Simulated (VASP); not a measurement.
Output of a VASP run:

OSZICAR:
```
       N       E                     dE             d eps       ncg     rms          rms(c)
DAV:   1     0.395420974116E+02    0.39542E+02   -0.70071E+03  1208   0.147E+03
DAV:   2    -0.167680200101E+02   -0.56310E+02   -0.52387E+02  1413   0.490E+02
DAV:   3    -0.194768234665E+02   -0.27088E+01   -0.26868E+01  1281   0.919E+01
DAV:   4    -0.195143509927E+02   -0.37528E-01   -0.37470E-01  1273   0.560E+00
DAV:   5    -0.195145147947E+02   -0.16380E-03   -0.16360E-03  1234   0.344E-01    0.290E+01
DAV:   6    -0.176226801876E+02    0.18918E+01   -0.13377E+01  1337   0.378E+01    0.245E+01
DAV:   7    -0.175485572503E+02    0.74123E-01   -0.60122E-01  1368   0.880E+00    0.154E+01
DAV:   8    -0.175449962665E+02    0.35610E-02   -0.48544E-02  1236   0.450E+00    0.210E+00
DAV:   9    -0.175438664870E+02    0.11298E-02   -0.50400E-03  1289   0.596E-01    0.578E-01
DAV:  10    -0.175438929328E+02   -0.26446E-04   -0.53391E-04  1414   0.296E-01    0.103E-01
DAV:  11    -0.175438869981E+02    0.59347E-05   -0.44129E-05  1440   0.830E-02    0.715E-03
DAV:  12    -0.175438866173E+02    0.38082E-06   -0.93144E-07   579   0.119E-02
   1 F= -.17543887E+02 E0= -.17543877E+02  d E =-.175439E+02
       N       E                     dE             d eps       ncg     rms          rms(c)
DAV:   1    -0.175968451586E+02   -0.52958E-01   -0.16663E+00   770   0.431E+01    0.335E+00
DAV:   2    -0.175557723643E+02    0.41073E-01   -0.17777E-01  1167   0.416E+00    0.122E+00
DAV:   3    -0.175446565262E+02    0.11116E-01   -0.15072E-02  1208   0.329E+00    0.810E-01
DAV:   4    -0.175414287711E+02    0.32278E-02   -0.76429E-03  1212   0.228E+00    0.311E-01
DAV:   5    -0.175414357536E+02   -0.69825E-05   -0.21724E-04  1160   0.170E-01    0.157E-02
DAV:   6    -0.175414330077E+02    0.27459E-05   -0.14861E-05  1278   0.787E-02    0.109E-02
DAV:   7    -0.175414319006E+02    0.11071E-05   -0.92855E-07   565   0.186E-02    0.250E-03
DAV:   8    -0.175414319822E+02   -0.81548E-07   -0.25351E-07   520   0.107E-02
   2 F= -.17541432E+02 E0= -.17541345E+02  d E =0.245464E-02
       N       E                     dE             d eps       ncg     rms          rms(c)
DAV:   1    -0.175647100267E+02   -0.23278E-01   -0.50005E-01   773   0.230E+01    0.186E+00
DAV:   2    -0.175521942931E+02    0.12516E-01   -0.52605E-02  1180   0.233E+00    0.717E-01
DAV:   3    -0.175487393428E+02    0.34550E-02   -0.43034E-03  1199   0.184E+00    0.431E-01
DAV:   4    -0.175478504022E+02    0.88894E-03   -0.21665E-03  1209   0.119E+00    0.160E-01
DAV:   5    -0.175478465920E+02    0.38102E-05   -0.51640E-05  1189   0.114E-01    0.517E-03
DAV:   6    -0.175478463593E+02    0.23272E-06   -0.17113E-06   753   0.163E-02
   3 F= -.17547846E+02 E0= -.17547815E+02  d E =-.395974E-02
```

### OUTCAR
```
------------------------ aborting loop because EDIFF is reached ----------------------------------------
  FORCE on cell =-STRESS in cart. coord.  units (eV):
  Direction    XX          YY          ZZ          XY          YZ          ZX
  --------------------------------------------------------------------------------------
  Total        0.0031316      0.0031316      0.0031316      0.0000000     -0.0000000     -0.0000000
  in kB        0.1934231      0.1934231      0.1934231      0.0000000     -0.0000000     -0.0000000
  external PRESSURE =       0.1934231 kB  Pullay stress =       0.0000000 kB
  volume of cell :       25.94
      direct lattice vectors                 reciprocal lattice vectors
     0.000000000  2.349525147  2.349525147    -0.212808959  0.212808959  0.212808959
     2.349525147  0.000000000  2.349525147     0.212808959 -0.212808959  0.212808959
     2.349525147  2.349525147  0.000000000     0.212808959  0.212808959 -0.212808959
  FREE ENERGIE OF THE ION-ELECTRON SYSTEM (eV)
  ---------------------------------------------------
  free  energy   TOTEN  =       -17.5478463593 eV

  energy  without entropy=      -17.5477845765  energy(sigma->0) =      -17.54781547

 reached required accuracy - stopping structural energy minimisation
```
(Selected blocks of OUTCAR.)

### POSCAR
```
LuN
1
    0.0000000000     2.3619750000     2.3619750000
    2.3619750000     0.0000000000     2.3619750000
    2.3619750000     2.3619750000     0.0000000000
Lu N
1 1
Direct
  0.0000000000   0.0000000000   0.0000000000
  0.5000000000   0.5000000000   0.5000000000
```

Q: Write an INCAR and KPOINTS that could have produced this output.

A: Several could match; the one computed here: the input of the run itself, PBEsol GGA, plane waves, VASP's PBE PAW potentials (set 64).

**INCAR**
```
LMAXMIX = 6   ! l cut-off of mixed one-centre charges
SYSTEM = LuN
ENCUT = 520
EDIFFG = -0.01
NSW = 60   ! most ionic steps
GGA = PS
LASPH = .True.
LWAVE = .False.
ISMEAR = 0   ! Gaussian
EDIFF = 1E-6   ! SCF stop (eV)
ALGO = Normal   ! blocked Davidson
ISIF = 3   ! ions, shape and volume
NELM = 100   ! most electronic steps
SIGMA = 0.05   ! width (eV)
IBRION = 2   ! conjugate gradients
LREAL = .False.   ! projection in real space or not
PREC = Accurate
LCHARG = .False.
```

### KPOINTS
```
Automatic mesh
0
Gamma
9 9 9
0 0 0
```

POTCAR, in this order: Lu_3 N (PBE.64 set). Program: vasp_std.

The structure comes from a computed database's LuN entry (Fm-3m); how it stands against other phases isn't given here. This run relaxes it. Symmetry was kept, so distortions that lower it aren't found.
